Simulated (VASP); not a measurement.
CsCl (CsCl type) is relaxed at rising pressure, each step from the one before. Symmetry mostly holds the structure type, and other phases were not tried. The mesh follows the cell, and a change of mesh leaves a small step in the series.

Data:

```
CsCl
1.0
    3.97388     0.00000     0.00000
    0.00000     3.97388     0.00000
    0.00000     0.00000     3.97388
Cs Cl
1 1
Direct
  0.00000   0.00000   0.00000
  0.50000   0.50000   0.50000
```

Level of theory: LDA (Ceperley-Alder, Perdew-Zunger), VASP's LDA PAW potentials (set 64) (plane waves; VASP 6.6.1). Run with 500 eV cut-off, 7×7×7 Γ-centred mesh, Gaussian smearing of 0.050 eV, potentials Cs_sv Cl.

Unless said otherwise, spin-orbit coupling is left out, though it shifts the bands of the heavy elements here.

```
P (GPa)  V (Å³/atom)  H − H(0) (eV/atom)  space group  gap on the mesh (eV)  k-mesh
-------  -----------  ------------------  -----------  --------------------  ------
0              31.38               0.000        Pm-3m                  4.97   7×7×7
5              27.33               0.909        Pm-3m                  4.65   7×7×7
10             25.10               1.725        Pm-3m                  4.37   7×7×7
20             22.43               3.201        Pm-3m                  3.86   8×8×8
30             20.72               4.544        Pm-3m                  3.41   8×8×8
45             18.96               6.398        Pm-3m                  2.79   8×8×8
```

Pressures at which the relaxation failed are left out.
